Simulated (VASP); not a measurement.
Consider the following.

```yaml
crystal:
  lattice:
    - [2.23164, -3.84579, 0.00000]
    - [2.23164, 3.84579, 0.00000]
    - [0.00000, 0.00000, 5.08093]
  atoms:
    - { symbol: Se, position: [0.00000, 0.22500, 0.66667] }
    - { symbol: Se, position: [0.77500, 0.77500, 0.00000] }
    - { symbol: Se, position: [0.24599, 0.02099, 0.33333] }
```

Computed with PBE GGA, VASP's PBE PAW potentials (set 64) (plane waves; VASP 6.6.1). Settings: 400 eV cut-off, 5×5×4 Γ-centred mesh, Gaussian smearing of 0.050 eV, potentials Se.

Task: Estimate the energy per atom (σ→0), pressure, largest force.

Result: 
```json
{
 "energy per atom (σ→0)": "-3.493 eV/atom",
 "pressure": "-1.35 GPa",
 "largest_force": "0.521 eV/Å"
}
```

The absolute energy has meaning only against runs of the same code, potentials and settings.

The compound is Se in the trig structure. The cell was not relaxed at this level, atoms are displaced from their ideal sites.
